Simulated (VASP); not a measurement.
These are PBE GGA, VASP's PBE PAW potentials (set 64) (plane waves; VASP 6.6.1) values and carry that method's errors.

Input for VASP

KPOINTS:
```
Automatic mesh
0
Gamma
6 6 6
0 0 0
```

### POSCAR
```
Mg2Si
1
    0.0000000000     3.0977884678     3.0977884678
    3.0977884678     0.0000000000     3.0977884678
    3.0977884678     3.0977884678    -0.0000000000
Mg Si
2 1
Direct
  0.2500000000   0.2500000000   0.2500000000
  0.7500000000   0.7500000000   0.7500000000
  0.0000000000   0.0000000000   0.0000000000
```

### INCAR
```
SYSTEM = Mg2Si
PREC = Accurate
ENCUT = 500
EDIFF = 1E-6
NELM = 100
ALGO = Normal
LREAL = .FALSE.
LASPH = .TRUE.
ISMEAR = 0
SIGMA = 0.05
GGA = PE
LWAVE = .FALSE.
LCHARG = .FALSE.
IBRION = 2
ISIF = 3
NSW = 40
EDIFFG = -0.02
PSTRESS = 50
```

POTCAR, in this order: Mg Si (PBE.64 set). Program: vasp_std.

**Question.** What will the output report for the number of irreducible k-points (NKPTS), largest plane-wave count, number of space-group operations, FFT grid (NGX, NGY, NGZ)?

**Answer.** 
```json
{
 "number of irreducible k-points (NKPTS)": "16",
 "largest_plane_wave_count": "1527",
 "number_of_space_group_operations": "48",
 "FFT grid (NGX, NGY, NGZ)": "32 × 32 × 32"
}
```

The compound is Mg2Si in the antifluorite structure. It was relaxed first under an external pressure of 5 GPa.
